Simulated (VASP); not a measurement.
Method: PBE GGA, VASP's PBE PAW potentials (set 64) (plane waves; VASP 6.6.1).

VASP ran on this input.

### KPOINTS
```
K-points
0
gamma
 5 5 1
0 0 0
```

### INCAR
```
SYSTEM = Te2Pt
PREC = Accurate; ENCUT = 300; LREAL = .FALSE.
LASPH = .TRUE.
EDIFF = 1E-8; NELM = 100; ALGO = Normal
LMAXMIX = 6
ISMEAR = 0; SIGMA = 0.1
GGA = PE
IBRION = 8; NSW = 1; ISIF = 2
LWAVE = .FALSE.; LCHARG = .FALSE.
LEPSILON = .TRUE.
```

### POSCAR
```
Te2Pt
1
    3.9882800000     0.0000000000     0.0000000000
   -1.9941400000     3.4539520000     0.0000000000
    0.0000000000     0.0000000000    17.2632730000
Pt Te
1 2
Direct
  0.0000000000   0.0000000000   0.5000000000
  0.3333330000   0.6666670000   0.5945150000
  0.6666670000   0.3333330000   0.4054850000
```

POTCAR, in this order: Pt Te (PBE.64 set). Program: vasp_std.

The run wrote:

OUTCAR:
```
 ion  position               nearest neighbor table
   1  0.000  0.000  0.500-   2 2.82   3 2.82   3 2.82   2 2.82   3 2.82   2 2.82
   2  0.333  0.667  0.595-   1 2.82   1 2.82   1 2.82
   3  0.667  0.333  0.405-   1 2.82   1 2.82   1 2.82
  LATTYP: Found a hexagonal cell.
 ALAT       =     3.9882800000
 C/A-ratio  =     4.3285007572
 Subroutine PRICEL returns:
 Original cell was already a primitive cell.
 Subroutine GETGRP returns: Found 12 space group operations
The static configuration has the point symmetry D_3d.
The dynamic configuration has the point symmetry D_3d.
 Subroutine INISYM returns: Found 12 space group operations
 Subroutine IBZKPT returns following result:
 Found      5 irreducible k-points:

 Following reciprocal coordinates:
            Coordinates               Weight
  0.000000  0.000000  0.000000      1.000000
  0.200000  0.000000  0.000000      6.000000
  0.400000 -0.000000  0.000000      6.000000
  0.200000  0.200000  0.000000      6.000000
  0.400000  0.200000  0.000000      6.000000
 Subroutine IBZKPT_HF returns following result:
   k-points           NKPTS =      5   k-points in BZ     NKDIM =      5   number of bands    NBANDS=     15
...
```

File OUTCAR:
```


 HEAD OF MICROSCOPIC STATIC DIELECTRIC TENSOR (INDEPENDENT PARTICLE, excluding Hartree and local field effects)
 ------------------------------------------------------
          29.753643    -0.000000     0.000000
           0.000000    29.753647     0.000000
           0.000000     0.000000     6.489312
 ------------------------------------------------------

 MACROSCOPIC STATIC DIELECTRIC TENSOR (including local field effects in DFT)
 ------------------------------------------------------
          28.298479    -0.000000     0.000000
           0.000000    28.298482     0.000000
           0.000000     0.000000     1.537271
 ------------------------------------------------------

 PIEZOELECTRIC TENSOR (including local field effects)  for field in x, y, z        (e  Angst)
          XX          YY          ZZ          XY          YZ          ZX
  --------------------------------------------------------------------------------
  x     0.00000     0.00000     0.00000     0.00000     0.00000     0.00000
  y     0.00000     0.00000     0.00000     0.00000     0.00000     0.00000
  z     0.00000     0.00000     0.00000     0.00000     0.00000     0.00000

 PIEZOELECTRIC TENSOR (including local field effects)  for field in x, y, z        (C/m^2)
          XX          YY          ZZ          XY          YZ          ZX
  --------------------------------------------------------------------------------
  x     0.00000     0.00000     0.00000     0.00000     0.00000     0.00000
  y     0.00000     0.00000     0.00000     0.00000     0.00000     0.00000
  z     0.00000     0.00000     0.00000     0.00000     0.00000     0.00000

 BORN EFFECTIVE CHARGES (including local field effects) (in |e|, cummulative output)
 ---------------------------------------------------------------------------------
 ion    1
    1     2.71878     0.00000     0.00000
    2     0.00000     2.71878    -0.00000
    3     0.00000     0.00000     0.07339
 ion    2
    1    -1.35939     0.00000     0.00000
    2     0.00000    -1.35939    -0.00000
    3     0.00000     0.00000    -0.03669
 ion    3
    1    -1.35939     0.00000    -0.00000
    2     0.00000    -1.35939    -0.00000
    3     0.00000     0.00000    -0.03669

   1 f  =    4.056849 THz    25.489936 2PiTHz  135.321929 cm-1    16.777773 meV

   2 f  =    4.056849 THz    25.489935 2PiTHz  135.321921 cm-1    16.777772 meV

   3 f  =    3.943717 THz    24.779102 2PiTHz  131.548225 cm-1    16.309894 meV

   4 f  =    3.090354 THz    19.417270 2PiTHz  103.083129 cm-1    12.780673 meV

   5 f  =    2.540536 THz    15.962659 2PiTHz   84.743161 cm-1    10.506808 meV

   6 f  =    2.540536 THz    15.962658 2PiTHz   84.743156 cm-1    10.506808 meV

   7 f/i=    0.000870 THz     0.005467 2PiTHz    0.029022 cm-1     0.003598 meV

   8 f/i=    0.001470 THz     0.009235 2PiTHz    0.049029 cm-1     0.006079 meV

   9 f/i=    0.001470 THz     0.009235 2PiTHz    0.049029 cm-1     0.006079 meV

 MACROSCOPIC STATIC DIELECTRIC TENSOR IONIC CONTRIBUTION
 ------------------------------------------------------
           0.755554     0.000000     0.000000
           0.000000     0.755554    -0.000000
           0.000000    -0.000000     0.000582
 ------------------------------------------------------

 ELASTIC MODULI CONTR FROM IONIC RELAXATION (kBar)
 Direction    XX          YY          ZZ          XY          YZ          ZX
 --------------------------------------------------------------------------------
 XX        -168.5289    -99.5005   -190.3116      0.0000     64.3105     -0.0000
 YY         -99.5005   -168.5290   -190.3116     -0.0000    -64.3105      0.0000
 ZZ        -190.3116   -190.3116   -270.2577      0.0000      0.0000     -0.0000
 XY           0.0000     -0.0000      0.0000    -34.5142     -0.0000     58.5183
 YZ          64.3105    -64.3105      0.0000     -0.0000   -119.8301      0.0000
 ZX          -0.0000      0.0000     -0.0000     58.5183      0.0000    -99.2166
 --------------------------------------------------------------------------------

 PIEZOELECTRIC TENSOR IONIC CONTR  for field in x, y, z        (C/m^2)
          XX          YY          ZZ          XY          YZ          ZX
  --------------------------------------------------------------------------------
  x    -0.00000     0.00000    -0.00000     0.00000     0.00000    -0.00000
  y     0.00000    -0.00000     0.00000     0.00000    -0.00000    -0.00000
  z    -0.00000     0.00000     0.00000     0.00000     0.00000    -0.00000
```
(Selected blocks of OUTCAR.)

OUTCAR:
```
 val. band max:       -0.4399657466   @ k =   0.0000   0.0000   0.0000

 cond. band min:      -0.2900906022   @ k =   0.2000   0.2000   0.0000


 Fermi energy:        -0.3897868777

 k-point     1 :       0.0000    0.0000    0.0000
  band No.  band energies     occupation
      1     -12.7779      2.00000
      2     -11.6742      2.00000
      3      -5.4960      2.00000
      4      -4.7710      2.00000
      5      -4.7710      2.00000
      6      -3.5182      2.00000
      7      -3.5182      2.00000
      8      -2.8783      2.00000
      9      -1.8406      2.00000
     10      -0.4400      1.52215
     11      -0.4400      1.52207
     12       1.2740      0.00000
     13       1.2740      0.00000
     14       2.7263      0.00000
     15       3.7005      0.00000

 k-point     2 :       0.2000    0.0000    0.0000
  band No.  band energies     occupation
      1     -12.4152      2.00000
      2     -11.5480      2.00000
      3      -5.1464      2.00000
      4      -4.9454      2.00000
      5      -4.6814      2.00000
      6      -4.0354      2.00000
      7      -3.5708      2.00000
      8      -3.2264      2.00000
      9      -1.5372      2.00000
     10      -1.4728      2.00000
     11      -0.7830      2.00000
     12      -0.1504      0.00071
     13       0.9404      0.00000
     14       3.4968      0.00000
     15       3.7851      0.00000

 k-point     3 :       0.4000   -0.0000    0.0000
  band No.  band energies     occupation
      1     -11.6413      2.00000
      2     -11.3450      2.00000
      3      -5.8663      2.00000
      4      -4.7985      2.00000
      5      -4.6941      2.00000
      6      -4.2056      2.00000
      7      -3.3127      2.00000
      8      -3.2205      2.00000
      9      -2.9677      2.00000
     10      -2.1292      2.00000
     11      -1.7592      2.00000
     12       0.3893      0.00000
     13       0.8431      0.00000
     14       2.1524      0.00000
     15       4.2619      0.00000
...
```

At this cut-off the stress carries a Pulay error, which pulls relaxed volumes low. The cell holds a wide vacuum, so values per volume refer to the whole cell. The dielectric response may not be converged in the k-mesh; for small gaps it tends to come out too large. Unless said otherwise, spin-orbit coupling is left out, though it shifts the bands of the heavy elements here.

The cell is a sheet with vacuum, built from a generated structure.
